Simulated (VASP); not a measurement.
Data:

```xyz
8
Lattice="4.7158 0.0000 0.0000 0.0000 4.7158 0.0000 0.0000 0.0000 4.7158" Properties=species:S:1:pos:R:3 pbc="T T T"
Fe     0.6355     0.6355     0.6355
Fe     1.7224     4.0803     2.9934
Fe     2.9934     1.7224     4.0803
Fe     4.0803     2.9934     1.7224
Ge     3.9847     3.9847     3.9847
Ge     3.0890     0.7311     1.6268
Ge     1.6268     3.0890     0.7311
Ge     0.7311     1.6268     3.0890
```

All values below come from PBE GGA, VASP's PBE PAW potentials (set 64) (plane waves; VASP). Numerical set-up: 300 eV cut-off, 3×3×3 Γ-centred mesh, Gaussian smearing of 0.27 eV, potentials Fe Ge_d.

At this cut-off the stress carries a Pulay error, which pulls relaxed volumes low. Energy and stress use the plane-wave basis of the starting cell. The run has a spin-polarised start.

### Question
The ions, cell shape and volume are relaxed. Which structure does the run end with?

### Answer

```xyz
8
Lattice="4.6607 0.0000 0.0000 0.0000 4.6607 0.0000 0.0000 0.0000 4.6607" Properties=species:S:1:pos:R:3 pbc="T T T"
Fe     0.6299     0.6299     0.6299
Fe     1.7004     4.0308     2.9603
Fe     2.9603     1.7004     4.0308
Fe     4.0308     2.9603     1.7004
Ge     3.9228     3.9228     3.9228
Ge     3.0683     0.7379     1.5924
Ge     1.5924     3.0683     0.7379
Ge     0.7379     1.5924     3.0683
```
Space group P2_13 (198), at a tolerance of 0.03 Å. The cell ends with 4.20 μB, on the sites 1.17 1.17 1.17 1.17 -0.08 -0.08 -0.08 -0.08 μB.

### Question
How do energy and volume change from the first to the last step?

### Answer
The energy (σ→0) changes by -11.7 meV/atom and the volume by -3.5 %, in 9 ionic steps.

The structure comes from a computed database's FeGe entry; how it stands against other phases isn't given here. This run relaxes it. Symmetry was kept, so distortions that lower it aren't found. The k-mesh is coarse (spacing up to 0.45 per Å, 2π included), so the numbers may not be converged in it. The run is one of a series of settings (EDIFFG = -0.01, IBRION = 2, ISIF = 3, NSW = 50 against the base run), some of them coarse on purpose.
